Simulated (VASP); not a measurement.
# HfN in VASP: relaxation of the atoms with PBE

Aim: the relaxation of the atoms of HfN with PBE.

All numbers are computed with VASP 6.6.1; they aren't measurements. Logs are shortened: lines on timing, memory, paths and dates and some standing lists are left out, and cuts for length are marked.

## Step 1: The cell of the first run

The cell holds a slab with vacuum, 6 atoms: a = 3.216 Å, b = 3.216 Å, c = 20.548 Å, α = 90.00°, β = 90.00°, γ = 90.00°.

## Step 2: Relaxation of the atoms, PBE

File INCAR:

```
SYSTEM = HfN
  PREC = Accurate
  ENCUT = 520
  EDIFF = 1E-6
  ISMEAR = -1
  SIGMA = 0.08
  LREAL = .FALSE.
  LASPH = .TRUE.
  NELM = 100
  ALGO = Normal
  ISIF = 2
  LWAVE = .FALSE.
  LCHARG = .FALSE.
  LDIPOL = .TRUE.
  IDIPOL = 3
  DIPOL = 0.5 0.5 0.500
  GGA = PE
  IBRION = 2
  NSW = 32
  EDIFFG = -0.01
```

File KPOINTS:

```
regular mesh
0
G
  11 11 1
  0 0 0
```

File POSCAR:

```
HfN
1.0
    3.2159806212      0.0000000000      0.0000000000
    0.0000000000      3.2159806212      0.0000000000
    0.0000000000      0.0000000000     20.5481000000
Hf N
3 3
Direct
    0.2500000000      0.2500000000      0.3957565822
    0.7500000000      0.7500000000      0.5000000646
    0.2500000000      0.2500000000      0.6042432905
    0.7500000000      0.7500000000      0.3848573857
    0.2500000000      0.2500000000      0.4999999610
    0.7500000000      0.7500000000      0.6151427160
```

Potentials or basis: VASP PAW PBE potentials, release 64 (Hf_pv, N).

Run with:

```sh
$ cat potpaw_PBE.64/Hf_pv/POTCAR potpaw_PBE.64/N/POTCAR > POTCAR
$ mpirun -np 1 vasp_std > vasp.out
```

OUTCAR:

```text
SYSTEM = HfN
   PREC = Accurate
   ENCUT = 520
   EDIFF = 1E-6
   ISMEAR = -1
   LREAL = .FALSE.
   LASPH = .TRUE.
   NELM = 100
   ISIF = 2
   GGA = PE
   IBRION = 2
   NSW = 32
   EDIFFG = -0.01

 ion  position               nearest neighbor table
   1  0.250  0.250  0.396-   5 2.14   4 2.29   4 2.29   4 2.29   4 2.29   2 3.12   2 3.12   2 3.12
                             2 3.12
   2  0.750  0.750  0.500-   5 2.27   5 2.27   5 2.27   5 2.27   6 2.37   4 2.37   3 3.12   3 3.12
                             3 3.12   3 3.12   1 3.12   1 3.12   1 3.12   1 3.12
   3  0.250  0.250  0.604-   5 2.14   6 2.29   6 2.29   6 2.29   6 2.29   2 3.12   2 3.12   2 3.12
                             2 3.12
   4  0.750  0.750  0.385-   1 2.29   1 2.29   1 2.29   1 2.29   2 2.37
   5  0.250  0.250  0.500-   3 2.14   1 2.14   2 2.27   2 2.27   2 2.27   2 2.27
   6  0.750  0.750  0.615-   3 2.29   3 2.29   3 2.29   3 2.29   2 2.37

  LATTYP: Found a simple tetragonal cell.
 ALAT       =     3.2159806212
 C/A-ratio  =     6.3893730779

  Lattice vectors:

 A1 = (   3.2159806212,   0.0000000000,   0.0000000000)
 A2 = (   0.0000000000,   3.2159806212,   0.0000000000)
 A3 = (   0.0000000000,   0.0000000000,  20.5481000000)

Analysis of symmetry for initial positions (statically):
=====================================================================
 Subroutine PRICEL returns:
 Original cell was already a primitive cell.

 Routine SETGRP: Setting up the symmetry group for a
 simple tetragonal supercell.

 Subroutine GETGRP returns: Found 16 space group operations
 (whereof  4 operations were pure point group operations)
 out of a pool of 16 trial point group operations.

The static configuration has the point symmetry C_2v.
 The point group associated with its full space group is D_4h.

Analysis of symmetry for dynamics (positions and initial velocities):
=====================================================================
 Subroutine PRICEL returns:
 Original cell was already a primitive cell.

 Routine SETGRP: Setting up the symmetry group for a
 simple tetragonal supercell.

 Subroutine GETGRP returns: Found 16 space group operations
 (whereof  4 operations were pure point group operations)
 out of a pool of 16 trial point group operations.

The dynamic configuration has the point symmetry C_2v.
 The point group associated with its full space group is D_4h.

 Subroutine INISYM returns: Found 16 space group operations
 (whereof  4 operations are pure point group operations),
 and found     1 'primitive' translations

----------------------------------------------------------------------------------------

                                     Primitive cell

  volume of cell :     212.5194

  direct lattice vectors                    reciprocal lattice vectors
     3.215980621  0.000000000  0.000000000     0.310947147  0.000000000  0.000000000
     0.000000000  3.215980621  0.000000000     0.000000000  0.310947147  0.000000000
     0.000000000  0.000000000 20.548100000     0.000000000  0.000000000  0.048666300

  length of vectors
     3.215980621  3.215980621 20.548100000     0.310947147  0.310947147  0.048666300

  position of ions in fractional coordinates (direct lattice)
     0.250000000  0.250000000  0.395756582
     0.750000000  0.750000000  0.500000065
     0.250000000  0.250000000  0.604243291
     0.750000000  0.750000000  0.384857386
     0.250000000  0.250000000  0.499999961
     0.750000000  0.750000000  0.615142716

  ion indices of the primitive-cell ions
   primitive index   ion index
                 1           1
                 2           2
                 3           3
                 4           4
                 5           5
                 6           6

----------------------------------------------------------------------------------------

 KPOINTS: regular mesh

Automatic generation of k-mesh.
 Grid dimensions read from file:
 generate k-points for:   11   11    1

 Generating k-lattice:

  Cartesian coordinates                     Fractional coordinates (reciprocal lattice)
     0.028267922  0.000000000  0.000000000     0.090909091  0.000000000  0.000000000
     0.000000000  0.028267922  0.000000000     0.000000000  0.090909091  0.000000000
     0.000000000  0.000000000  0.048666300     0.000000000  0.000000000  1.000000000

  Length of vectors
     0.028267922  0.028267922  0.048666300

  Shift w.r.t. Gamma in fractional coordinates (k-lattice)
     0.000000000  0.000000000  0.000000000

 Subroutine IBZKPT returns following result:
 ===========================================

 Found     21 irreducible k-points:

 Following reciprocal coordinates:
            Coordinates               Weight
  0.000000  0.000000  0.000000      1.000000
  0.090909  0.000000  0.000000      4.000000
  0.181818  0.000000  0.000000      4.000000
  0.272727  0.000000  0.000000      4.000000
  0.363636  0.000000  0.000000      4.000000
  0.454545  0.000000  0.000000      4.000000
[... 13 lines left out ...]
  0.454545  0.363636  0.000000      8.000000
  0.454545  0.454545  0.000000      4.000000
   k-points           NKPTS =     21   k-points in BZ     NKDIM =     21   number of bands    NBANDS=     27
   number of dos      NEDOS =    301   number of ions     NIONS =      6
   total plane-waves  NPLWV =  92160
   dimension x,y,z NGX =    24 NGY =   24 NGZ =  160
   dimension x,y,z NGXF=    48 NGYF=   48 NGZF=  320
   ions per type =               3   3
   NGX,Y,Z   is equivalent  to a cutoff of  12.41, 12.41, 12.94 a.u.
   NGXF,Y,Z  is equivalent  to a cutoff of  24.81, 24.81, 25.89 a.u.
 SYSTEM =  HfN
   PREC   = accura    normal or accurate (medium, high low for compatibility)
   ISTART =      0    job   : 0-new  1-cont  2-samecut
   ICHARG =      2    charge: 1-file 2-atom 10-const
   ISPIN  =      1    spin polarized calculation?
   LNONCOLLINEAR =      F non collinear calculations
   LSORBIT =      F    spin-orbit coupling
   LASPH  =      T    aspherical Exc in radial PAW
   ENCUT  =  520.0 eV  38.22 Ry    6.18 a.u.   5.98  5.98 38.21*2*pi/ulx,y,z
   NELM   =    100;   NELMIN=  2; NELMDL= -5     # of ELM steps
   EDIFF  = 0.1E-05   stopping-criterion for ELM
   LREAL  =      F    real-space projection
   EDIFFG = -.1E-01   stopping-criterion for IOM
   NSW    =     32    number of steps for IOM
   IBRION =      2    ionic relax: 0-MD 1-quasi-New 2-CG
   NFREE  =      1    steps in history (QN), initial steepest desc. (CG)
   ISIF   =      2    stress and relaxation
   ISYM   =      2    0-nonsym 1-usesym 2-fastsym
   POTIM  = 0.5000    time-step for ionic-motion
   TEBEG  =    0.0;   TEEND  =   0.0 temperature during run
   PSTRESS=    0.0 pullay stress
   NELECT =      45.0000    total number of electrons
   NUPDOWN=      -1.0000    fix difference up-down
   EMIN   =  10.00;   EMAX   =-10.00  energy-range for DOS
   EFERMI =   0.00;   METHOD = LEGACY
   ISMEAR =    -1;   SIGMA  =   0.08  broadening in eV -4-tet -1-fermi 0-gaus
   EFERMI_NEDOS =   21; number of points for ismear=-14 and -15
   IALGO  =     38    algorithm
   IMIX   =      4    mixing-type and parameters
     AMIX     =   0.40;   BMIX     =  1.00
     AMIX_MAG =   1.60;   BMIX_MAG =  1.00
  volume/ion in A,a.u.               =      35.42       239.03
  Fermi-wavevector in a.u.,A,eV,Ry     =   0.975767  1.843932 12.954398  0.952121
  Thomas-Fermi vector in A             =   2.106333
   LORBIT       =      0    0 simple, 1 ext, 2 COOP (PROOUT), +10 PAW based schemes
   GGA     = PE    functional components
   LHFCALC =     F    Hartree Fock is set to
   AEXX    =    0.0000 exact exchange contribution
   IVDW    =     0    specifies the selected vdW correction
   LEPSILON=     F    determine dielectric tensor
   LRPA    =     F    only Hartree local field effects (RPA)
 conjugate gradient relaxation of ions
 non-spin polarized calculation
  energy-cutoff  :      520.00
  volume of cell :      212.52
 maximum number of plane-waves:      5775
 NGX is ok and might be reduce to    24
   NGX = 11   NGY = 11   NGZ = 77

--------------------------------------- Ionic step        1  -------------------------------------------

 number of electron      44.9999998 magnetization

 Free energy of the ion-electron system (eV)
  ---------------------------------------------------
  ext. energy  EPLUGINS =         0.00000000
  ---------------------------------------------------
  free energy    TOTEN  =       -63.37924542 eV

  energy without entropy =      -63.33229039  energy(sigma->0) =      -63.35576791

------------------------ aborting loop because EDIFF is reached ----------------------------------------

  FORCE on cell =-STRESS in cart. coord.  units (eV):
  Direction    XX          YY          ZZ          XY          YZ          ZX
  --------------------------------------------------------------------------------------
  -------------------------------------------------------------------------------------
  Total       -6.2514359     -6.2514359     -0.7029856     -0.0000000     -0.0000000      0.0000000
  in kB      -47.1293930    -47.1293930     -5.2997879     -0.0000000     -0.0000000      0.0000000
  external PRESSURE =     -33.1861913 kB  Pullay stress =       0.0000000 kB
[... 185 lines left out ...]
  energy  without entropy=      -63.3342708461  energy(sigma->0) =      -63.35742655

--------------------------------------- Ionic step        6  -------------------------------------------

 number of electron      44.9999999 magnetization

 dipolmoment           0.000000      0.000000      0.000003 electrons x Angstroem

 Free energy of the ion-electron system (eV)
  ---------------------------------------------------
  ext. energy  EPLUGINS =         0.00000000
  ---------------------------------------------------
  free energy    TOTEN  =       -63.38059180 eV

  energy without entropy =      -63.33406023  energy(sigma->0) =      -63.35732602

 E-fermi :   1.1637     XC(G=0):  -5.1019

 val. band max:        1.1276404246   @ k =   0.0000   0.0000   0.0000
 cond. band min:       1.2473422909   @ k =   0.0909   0.0000   0.0000
 fundamental gap:      0.1197018663
 Fermi energy:         1.1636698868

 k-point     1 :       0.0000    0.0000    0.0000
  band No.  band energies     occupation
      1     -30.8893      2.00000
      2     -30.8037      2.00000
      3     -30.3420      2.00000
      4     -30.3420      2.00000
      5     -30.2687      2.00000
      6     -30.2687      2.00000
[... 619 lines left out ...]
     26       3.8067      0.00000
     27       5.1669      0.00000

------------------------ aborting loop because EDIFF is reached ----------------------------------------

 vacuum level on the upper side and lower side of the slab       (xc-potential included)        -0.151        -0.150

  FORCE on cell =-STRESS in cart. coord.  units (eV):
  Direction    XX          YY          ZZ          XY          YZ          ZX
  --------------------------------------------------------------------------------------
  -------------------------------------------------------------------------------------
  Total       -6.0923758     -6.0923758     -0.0615494     -0.0000000      0.0000000      0.0000000
  in kB      -45.9302438    -45.9302438     -0.4640192     -0.0000000      0.0000000      0.0000000
  external PRESSURE =     -30.7748356 kB  Pullay stress =       0.0000000 kB

 VOLUME and BASIS-vectors are now :
 -----------------------------------------------------------------------------
  energy-cutoff  :      520.00
  volume of cell :      212.52
      direct lattice vectors                 reciprocal lattice vectors
     3.215980621  0.000000000  0.000000000     0.310947147  0.000000000  0.000000000
     0.000000000  3.215980621  0.000000000     0.000000000  0.310947147  0.000000000
     0.000000000  0.000000000 20.548100000     0.000000000  0.000000000  0.048666300
[... 12 lines left out ...]
  FREE ENERGIE OF THE ION-ELECTRON SYSTEM (eV)
  ---------------------------------------------------
  free  energy   TOTEN  =       -63.3805918015 eV

  energy  without entropy=      -63.3340602302  energy(sigma->0) =      -63.35732602

 reached required accuracy - stopping structural energy minimisation

 vacuum level on the upper side and lower side of the slab         3.348         3.348
```

It took 5.8 min on 1 thread of Intel Xeon 8481C, shared host; peak memory 0.36 GiB.

Results:

| Item | Value |
| --- | --- |
| Free energy | -63.3806 eV |
| Energy gained by relaxing | 0.2 meV/atom |
| Ionic steps | 6 |
| Band gap on the k mesh | zero (an odd number of electrons rules out a gap without spin polarisation) |

Step by step:
| step | energy change (eV) | largest force (eV/Å) | pressure (GPa) |
| --- | --- | --- | --- |
| 1 | 0.0000 | 0.0845 | -3.32 |
| 2 | -0.0008 | 0.0511 | -3.22 |
| 3 | -0.0011 | 0.0408 | -3.12 |
| 4 | -0.0011 | 0.0391 | -3.10 |
| 5 | -0.0013 | 0.0131 | -3.08 |
| 6 | -0.0013 | 0.0013 | -3.08 |

Final structure:
```cif
data_structure
_symmetry_space_group_name_H-M 'P 1'
_symmetry_Int_Tables_number 1
_cell_length_a 3.2160
_cell_length_b 3.2160
_cell_length_c 20.5481
_cell_angle_alpha 90.000
_cell_angle_beta 90.000
_cell_angle_gamma 90.000
_cell_volume 212.52
loop_
_atom_site_label
_atom_site_type_symbol
_atom_site_fract_x
_atom_site_fract_y
_atom_site_fract_z
_atom_site_occupancy
Hf1 Hf 0.25000 0.25000 0.39613 1
Hf2 Hf 0.75000 0.75000 0.50000 1
Hf3 Hf 0.25000 0.25000 0.60387 1
N1 N 0.75000 0.75000 0.38538 1
N2 N 0.25000 0.25000 0.50000 1
N3 N 0.75000 0.75000 0.61462 1
```

Levels at points of the mesh, in eV from the Fermi level:
```tsv
k point	band 20	band 21	band 22	band 23	band 24	band 25	band 26	band 27
(0.00, 0.00, 0.00)	-2.80	-2.60	-2.60	-2.04	-0.53	-0.04	0.25	0.25
```

Caveat: the highest band is partly filled, so the run has too few bands; spin-orbit coupling is left out, which moves the levels of the heavy elements; an odd number of electrons without spin polarisation forces a metal; a magnetic or distorted state may lie lower.

The gap in the log of VASP goes by the Fermi energy; the results here count the filled bands.